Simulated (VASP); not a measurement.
# BePbN2 (CuAu-ordered zincblende type (invented)) (P-4m2) in VASP: further runs

BePbN2 (CuAu-ordered zincblende type (invented)) is run at these levels: PBEsol; tasks: single point, relaxation of cell and atoms.

All numbers are computed with VASP 6.6.1; they aren't measurements. Logs are shortened: lines on timing, memory, paths and dates and some standing lists are left out, and cuts for length are marked.

## Step 1: The cell of the first run

It takes space group P-4m2 (No. 115, tetragonal). The conventional cell has a = 3.297 Å, b = 3.297 Å, c = 4.414 Å, α = 90.00°, β = 90.00°, γ = 90.00°. Within 2.4 Å of Be (site symmetry -4m2) lie 4 N at 1.83 Å. Within 2.9 Å of Pb (site symmetry -4m2) lie 4 N at 2.17 Å. Within 2.4 Å of N (site symmetry 2mm) lie 2 Be at 1.83 Å and 2 Pb at 2.17 Å.

## Step 2: Single point, PBEsol

INCAR reads:

```
SYSTEM = BePbN2
  PREC = Accurate
  ENCUT = 520
  EDIFF = 1E-7
  ISMEAR = 0
  SIGMA = 0.1
  LREAL = .False.
  LASPH = .True.
  NELM = 80
  ALGO = Normal
  ISIF = 2
  LWAVE = .False.
  LCHARG = .True.
  GGA = PS
  LELF = .True.
  LVHAR = .True.
  NBANDS = 21
```

KPOINTS reads:

```
Automatic mesh
0
Gamma
  12 12 10
  0 0 0
```

POSCAR reads:

```
BePbN2
1.0
    3.2967490397      0.0000000000      0.0000000000
    0.0000000000      3.2967490397      0.0000000000
    0.0000000000      0.0000000000      4.4140764190
Be Pb N
1 1 2
Direct
    0.0000000000      0.0000000000      0.0000000000
    0.5000000000      0.5000000000      0.5000000000
    0.0000000000      0.5000000000      0.1819321260
    0.5000000000      0.0000000000      0.8180678740
```

Potentials or basis: VASP PAW PBE potentials, release 64 (Be, Pb_d, N).

The run is started by

```console
$ cat potpaw_PBE.64/Be/POTCAR potpaw_PBE.64/Pb_d/POTCAR potpaw_PBE.64/N/POTCAR > POTCAR
$ mpirun -np 1 vasp_std > vasp.out
```

OUTCAR:

```text
SYSTEM = BePbN2
   PREC = Accurate
   ENCUT = 520
   EDIFF = 1E-7
   ISMEAR = 0
   LREAL = .False.
   LASPH = .True.
   NELM = 80
   ISIF = 2
   GGA = PS

 ion  position               nearest neighbor table
   1  0.000  0.000  0.000-   3 1.83   4 1.83   3 1.83   4 1.83   2 3.21   2 3.21   2 3.21   2 3.21
                             2 3.21   2 3.21   2 3.21   2 3.21
   2  0.500  0.500  0.500-   3 2.17   4 2.17   4 2.17   3 2.17   1 3.21   1 3.21   1 3.21   1 3.21
                             1 3.21   1 3.21   1 3.21   1 3.21
   3  0.000  0.500  0.182-   1 1.83   1 1.83   2 2.17   2 2.17
   4  0.500  0.000  0.818-   1 1.83   1 1.83   2 2.17   2 2.17

  LATTYP: Found a simple tetragonal cell.
 ALAT       =     3.2967490397
 C/A-ratio  =     1.3389179358

  Lattice vectors:

 A1 = (   3.2967490397,   0.0000000000,   0.0000000000)
 A2 = (   0.0000000000,   3.2967490397,   0.0000000000)
 A3 = (   0.0000000000,   0.0000000000,   4.4140764190)

Analysis of symmetry for initial positions (statically):
=====================================================================
 Subroutine PRICEL returns:
 Original cell was already a primitive cell.

 Routine SETGRP: Setting up the symmetry group for a
 simple tetragonal supercell.

 Subroutine GETGRP returns: Found  8 space group operations
 (whereof  8 operations were pure point group operations)
 out of a pool of 16 trial point group operations.

The static configuration has the point symmetry D_2d.

Analysis of symmetry for dynamics (positions and initial velocities):
=====================================================================
 Subroutine PRICEL returns:
 Original cell was already a primitive cell.

 Routine SETGRP: Setting up the symmetry group for a
 simple tetragonal supercell.

 Subroutine GETGRP returns: Found  8 space group operations
 (whereof  8 operations were pure point group operations)
 out of a pool of 16 trial point group operations.

The dynamic configuration has the point symmetry D_2d.

 Subroutine INISYM returns: Found  8 space group operations
 (whereof  8 operations are pure point group operations),
 and found     1 'primitive' translations

----------------------------------------------------------------------------------------

                                     Primitive cell

  volume of cell :      47.9746

  direct lattice vectors                    reciprocal lattice vectors
     3.296749040  0.000000000  0.000000000     0.303329125  0.000000000  0.000000000
     0.000000000  3.296749040  0.000000000     0.000000000  0.303329125  0.000000000
     0.000000000  0.000000000  4.414076419     0.000000000  0.000000000  0.226547958

  length of vectors
     3.296749040  3.296749040  4.414076419     0.303329125  0.303329125  0.226547958

  position of ions in fractional coordinates (direct lattice)
     0.000000000  0.000000000  0.000000000
     0.500000000  0.500000000  0.500000000
     0.000000000  0.500000000  0.181932126
     0.500000000  0.000000000  0.818067874

  ion indices of the primitive-cell ions
   primitive index   ion index
                 1           1
                 2           2
                 3           3
                 4           4

----------------------------------------------------------------------------------------

 KPOINTS: Automatic mesh

Automatic generation of k-mesh.
 Grid dimensions read from file:
 generate k-points for:   12   12   10

 Generating k-lattice:

  Cartesian coordinates                     Fractional coordinates (reciprocal lattice)
     0.025277427  0.000000000  0.000000000     0.083333333  0.000000000  0.000000000
     0.000000000  0.025277427  0.000000000     0.000000000  0.083333333  0.000000000
     0.000000000  0.000000000  0.022654796     0.000000000  0.000000000  0.100000000

  Length of vectors
     0.025277427  0.025277427  0.022654796

  Shift w.r.t. Gamma in fractional coordinates (k-lattice)
     0.000000000  0.000000000  0.000000000

 Subroutine IBZKPT returns following result:
 ===========================================

 Found    168 irreducible k-points:

 Following reciprocal coordinates:
            Coordinates               Weight
  0.000000  0.000000  0.000000      1.000000
  0.083333  0.000000  0.000000      4.000000
  0.166667  0.000000  0.000000      4.000000
  0.250000  0.000000  0.000000      4.000000
  0.333333  0.000000  0.000000      4.000000
  0.416667  0.000000  0.000000      4.000000
[... 16 lines left out ...]
  0.333333  0.333333  0.000000      4.000000
  0.416667  0.333333  0.000000      8.000000
 [... further k-points ...]
   k-points           NKPTS =    168   k-points in BZ     NKDIM =    168   number of bands    NBANDS=     21
   number of dos      NEDOS =    301   number of ions     NIONS =      4
   total plane-waves  NPLWV =  28224
   dimension x,y,z NGX =    28 NGY =   28 NGZ =   36
   dimension x,y,z NGXF=    56 NGYF=   56 NGZF=   72
   ions per type =               1   1   2
   NGX,Y,Z   is equivalent  to a cutoff of  14.12, 14.12, 13.56 a.u.
   NGXF,Y,Z  is equivalent  to a cutoff of  28.24, 28.24, 27.12 a.u.
 SYSTEM =  BePbN2
   PREC   = accura    normal or accurate (medium, high low for compatibility)
   ISTART =      0    job   : 0-new  1-cont  2-samecut
   ICHARG =      2    charge: 1-file 2-atom 10-const
   ISPIN  =      1    spin polarized calculation?
   LNONCOLLINEAR =      F non collinear calculations
   LSORBIT =      F    spin-orbit coupling
   LASPH  =      T    aspherical Exc in radial PAW
   ENCUT  =  520.0 eV  38.22 Ry    6.18 a.u.   6.13  6.13  8.21*2*pi/ulx,y,z
   NELM   =     80;   NELMIN=  2; NELMDL= -5     # of ELM steps
   EDIFF  = 0.1E-06   stopping-criterion for ELM
   LREAL  =      F    real-space projection
   EDIFFG = 0.1E-05   stopping-criterion for IOM
   NSW    =      0    number of steps for IOM
   IBRION =     -1    ionic relax: 0-MD 1-quasi-New 2-CG
   NFREE  =      0    steps in history (QN), initial steepest desc. (CG)
   ISIF   =      2    stress and relaxation
   ISYM   =      2    0-nonsym 1-usesym 2-fastsym
   POTIM  = 0.5000    time-step for ionic-motion
   TEBEG  =    0.0;   TEEND  =   0.0 temperature during run
   PSTRESS=    0.0 pullay stress
   NELECT =      26.0000    total number of electrons
   NUPDOWN=      -1.0000    fix difference up-down
   EMIN   =  10.00;   EMAX   =-10.00  energy-range for DOS
   EFERMI =   0.00;   METHOD = LEGACY
   ISMEAR =     0;   SIGMA  =   0.10  broadening in eV -4-tet -1-fermi 0-gaus
   EFERMI_NEDOS =   21; number of points for ismear=-14 and -15
   IALGO  =     38    algorithm
   IMIX   =      4    mixing-type and parameters
     AMIX     =   0.40;   BMIX     =  1.00
     AMIX_MAG =   1.60;   BMIX_MAG =  1.00
  volume/ion in A,a.u.               =      11.99        80.94
  Fermi-wavevector in a.u.,A,eV,Ry     =   1.334736  2.522285 24.239057  1.781520
  Thomas-Fermi vector in A             =   2.463495
   LORBIT       =      0    0 simple, 1 ext, 2 COOP (PROOUT), +10 PAW based schemes
   GGA     = PS    functional components
   LHFCALC =     F    Hartree Fock is set to
   AEXX    =    0.0000 exact exchange contribution
   IVDW    =     0    specifies the selected vdW correction
   LEPSILON=     F    determine dielectric tensor
   LRPA    =     F    only Hartree local field effects (RPA)
 non-spin polarized calculation
 Gauss-broadening in eV      SIGMA  =   0.10
  energy-cutoff  :      520.00
  volume of cell :       47.97
 maximum number of plane-waves:      1328
 NGX is ok and might be reduce to    28
   NGX = 13   NGY = 13   NGZ = 17

 number of electron      25.9999996 magnetization

 Free energy of the ion-electron system (eV)
  ---------------------------------------------------
  ext. energy  EPLUGINS =         0.00000000
  ---------------------------------------------------
  free energy    TOTEN  =       -24.75489577 eV

  energy without entropy =      -24.75472485  energy(sigma->0) =      -24.75481031

 E-fermi :   6.5161     XC(G=0): -11.2762

 val. band max:        6.4608885152   @ k =   0.0000   0.0000   0.0000
 cond. band min:       6.7305761325   @ k =   0.0000   0.0000   0.1000
 fundamental gap:      0.2696876173
 Fermi energy:         6.5160740887

 k-point     1 :       0.0000    0.0000    0.0000
  band No.  band energies     occupation
      1     -10.6136      2.00000
      2      -9.8089      2.00000
      3      -9.7008      2.00000
      4      -9.7008      2.00000
      5      -9.5219      2.00000
      6      -9.5080      2.00000
[... 13 lines left out ...]
     20      18.8951      0.00000
     21      19.6573      0.00000

 k-point     2 :       0.0833    0.0000    0.0000
  band No.  band energies     occupation
      1     -10.5951      2.00000
      2      -9.8524      2.00000
      3      -9.7639      2.00000
      4      -9.6991      2.00000
      5      -9.5327      2.00000
      6      -9.3454      2.00000
[... 13 lines left out ...]
     20      18.9015      0.00000
     21      19.4406      0.00000

 k-point     3 :       0.1667    0.0000    0.0000
  band No.  band energies     occupation
      1     -10.5485      2.00000
      2      -9.9986      2.00000
      3      -9.7531      2.00000
      4      -9.6945      2.00000
      5      -9.5622      2.00000
      6      -9.0335      2.00000
[... 13 lines left out ...]
     20      18.9091      0.00000
     21      18.9161      0.00000
[... 457 lines left out ...]
 k-point    23 :       0.3333    0.3333    0.0000
  band No.  band energies     occupation
      1     -10.3642      2.00000
      2     -10.2920      2.00000
      3      -9.8051      2.00000
      4      -9.6632      2.00000
      5      -9.5813      2.00000
      6      -7.1081      2.00000
[... 13 lines left out ...]
     20      18.9014      0.00000
     21      19.2781      0.00000

 k-point    24 :       0.4167    0.3333    0.0000
  band No.  band energies     occupation
      1     -10.3872      2.00000
      2     -10.3094      2.00000
      3      -9.8429      2.00000
      4      -9.6093      2.00000
      5      -9.5458      2.00000
      6      -6.6737      2.00000
[... 13 lines left out ...]
     20      19.2307      0.00000
     21      19.4775      0.00000

 [... further k-points ...]

------------------------ aborting loop because EDIFF is reached ----------------------------------------

  FORCE on cell =-STRESS in cart. coord.  units (eV):
  Direction    XX          YY          ZZ          XY          YZ          ZX
  --------------------------------------------------------------------------------------
  -------------------------------------------------------------------------------------
  Total        0.0525921      0.0525921      0.0285982      0.0000000      0.0000000     -0.0000000
  in kB        1.7563841      1.7563841      0.9550769      0.0000000      0.0000000     -0.0000000
  external PRESSURE =       1.4892817 kB  Pullay stress =       0.0000000 kB

 VOLUME and BASIS-vectors are now :
 -----------------------------------------------------------------------------
  energy-cutoff  :      520.00
  volume of cell :       47.97
      direct lattice vectors                 reciprocal lattice vectors
     3.296749040  0.000000000  0.000000000     0.303329125  0.000000000  0.000000000
     0.000000000  3.296749040  0.000000000     0.000000000  0.303329125  0.000000000
     0.000000000  0.000000000  4.414076419     0.000000000  0.000000000  0.226547958

 POSITION                                       TOTAL-FORCE (eV/Angst)
 -----------------------------------------------------------------------------------
      0.00000      0.00000      0.00000        -0.000000     -0.000000      0.000000
      1.64837      1.64837      2.20704        -0.000000      0.000000      0.000000
      0.00000      1.64837      0.80306        -0.000000     -0.000000      0.000303
      1.64837      0.00000      3.61101         0.000000     -0.000000     -0.000303
 -----------------------------------------------------------------------------------
    total drift:                                0.000000      0.000000      0.000000

  FREE ENERGIE OF THE ION-ELECTRON SYSTEM (eV)
  ---------------------------------------------------
  free  energy   TOTEN  =       -24.7548957675 eV

  energy  without entropy=      -24.7547248546  energy(sigma->0) =      -24.75481031
```

Run time: 86 s. Hardware: 1 thread of Intel Xeon 6975P-C (Granite Rapids), shared host; peak memory 0.3 GiB.

What came out:

| Property | Result |
| --- | --- |
| Free energy | -24.7549 eV |
| Pressure | 0.1 GPa |
| Band gap on the k mesh | zero (filled and empty bands touch) |

Stress tensor (GPa, compression positive):
```
0.18 0.00 0.00
0.00 0.18 0.00
0.00 0.00 0.10
```

Caveat: the PAW data sets were made with another functional, which shifts forces and pressure a little; spin-orbit coupling is left out, which moves the levels of the heavy elements.

## Step 3: Relaxation of cell and atoms, PBEsol

INCAR reads:

```
PREC = Accurate
ENCUT = 600
EDIFF = 1E-7
ISMEAR = 0
SIGMA = 0.1
LREAL = False
LASPH = True
NELM = 60
ALGO = Normal
ISIF = 3
LWAVE = False
LCHARG = False
GGA = PS
IBRION = 2
NSW = 100
EDIFFG = -0.005
```

KPOINTS reads:

```
regular mesh
0
Gamma
  12 12 10
```

POSCAR reads:

```
BePbN2
1.0
    3.2930227083      0.0000000000      0.0000000000
    0.0000000000      3.2930227083      0.0000000000
    0.0000000000      0.0000000000      4.4265824508
Be Pb N
1 1 2
Direct
    0.0000000000      0.0000000000      0.0000000000
    0.5000000000      0.5000000000      0.5000000000
    0.0000000000      0.5000000000      0.1821711652
    0.5000000000      0.0000000000      0.8178288348
```

Potentials or basis: VASP PAW PBE potentials, release 64 (Be, Pb_d, N).

The run is started by

```console
$ cat potpaw_PBE.64/Be/POTCAR potpaw_PBE.64/Pb_d/POTCAR potpaw_PBE.64/N/POTCAR > POTCAR
$ mpirun -np 1 vasp_std > vasp.out
```

It took 3.8 min on 1 thread of Intel Xeon 6975P-C (Granite Rapids), shared host; peak memory 0.33 GiB.

It converged, with:

```
Free energy                           : -24.7587 eV
Relaxed volume                        : 12.00 Å³/atom
Relaxed cell                          : a = 3.298 Å, b = 3.298 Å, c = 4.412 Å, α = 90.00°, β = 90.00°, γ = 90.00°
Space group after relaxing (to 0.1 Å) : P-4m2 (No. 115)
Energy gained by relaxing             : 0.1 meV/atom
Ionic steps                           : 8
Pressure after relaxing               : 0.0 GPa
Band gap on the k mesh                : zero (filled and empty bands touch)
```

The path:
```csv
step,energy change (eV),largest force (eV/Å),pressure (GPa),volume (Å³)
1,0.0000,0.0020,0.02,48.00
2,-0.0001,0.0048,-0.01,48.01
3,-0.0002,0.0184,-0.08,48.04
4,-0.0002,0.0160,-0.08,48.03
5,-0.0002,0.0076,0.04,47.98
6,-0.0002,0.0079,0.05,47.98
7,-0.0002,0.0059,-0.03,48.00
8,-0.0002,0.0003,0.00,47.99
```

Final structure:
```
Be Pb N
1.0
     3.29823    0.00000    0.00000
     0.00000    3.29823    0.00000
     0.00000    0.00000    4.41186
Be Pb N
1 1 2
Direct
  0.00000 0.00000 0.00000
  0.50000 0.50000 0.50000
  0.00000 0.50000 0.18191
  0.50000 0.00000 0.81809
```

Levels at points of the mesh, in eV from the Fermi level:
| k point | band 10 | band 11 | band 12 | band 13 | band 14 | band 15 | band 16 | band 17 |
| --- | --- | --- | --- | --- | --- | --- | --- | --- |
| (0.00, 0.00, 0.00) | -3.37 | -1.24 | -0.10 | -0.06 | -0.06 | 4.10 | 6.59 | 8.46 |
| (0.50, 0.00, 0.00) | -3.76 | -3.05 | -1.93 | -1.21 | 3.12 | 4.42 | 6.39 | 6.90 |
| (0.50, 0.50, 0.00) | -2.72 | -2.72 | -2.40 | -2.40 | 2.51 | 2.57 | 2.57 | 7.56 |
| (0.00, 0.00, 0.50) | -2.43 | -2.23 | -1.28 | -1.28 | 2.88 | 4.41 | 5.49 | 8.21 |
| (0.50, 0.00, 0.50) | -1.94 | -0.94 | -0.94 | -0.92 | 1.30 | 3.89 | 7.74 | 8.01 |
| (0.50, 0.50, 0.50) | -4.57 | -4.01 | -4.01 | -2.79 | 4.29 | 5.60 | 5.60 | 7.95 |

Caveat: the PAW data sets were made with another functional, which shifts forces and pressure a little; spin-orbit coupling is left out, which moves the levels of the heavy elements.
